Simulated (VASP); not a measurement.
CaF$_{2}$ (fluorite): the PBEsol gap over mesh and path against the volume, with the cell scaled uniformly; PBEsol's own equilibrium is at 13.323 Å³/atom. VASP (PAW), 520 eV cut-off, 8×8×8 Γ-centred mesh, Gaussian smearing of 0.050 eV, potentials Ca_sv F.  Fit the value as a straight line in ln V.

```json
[
 {"V (Å³/atom)": "12.124", "PBEsol gap over mesh and path (eV)": "7.767"},
 {"V (Å³/atom)": "12.523", "PBEsol gap over mesh and path (eV)": "7.568"},
 {"V (Å³/atom)": "12.923", "PBEsol gap over mesh and path (eV)": "7.380"},
 {"V (Å³/atom)": "13.323", "PBEsol gap over mesh and path (eV)": "7.201"},
 {"V (Å³/atom)": "13.723", "PBEsol gap over mesh and path (eV)": "7.033"},
 {"V (Å³/atom)": "14.122", "PBEsol gap over mesh and path (eV)": "6.872"}
]
```

### Question
Fit the rows as the text says and predict the value at 11.724.

### Answer
The slope against ln V is -5.86 eV, the volume deformation potential of this gap. The line misses the rows by up to 0.007 and gives 7.957 at 11.724. The run gave 7.977, +0.020 from the line.

Left out are failed runs and those whose mesh is unfit for this quantity.

The compound is CaF2 in the fluorite structure.
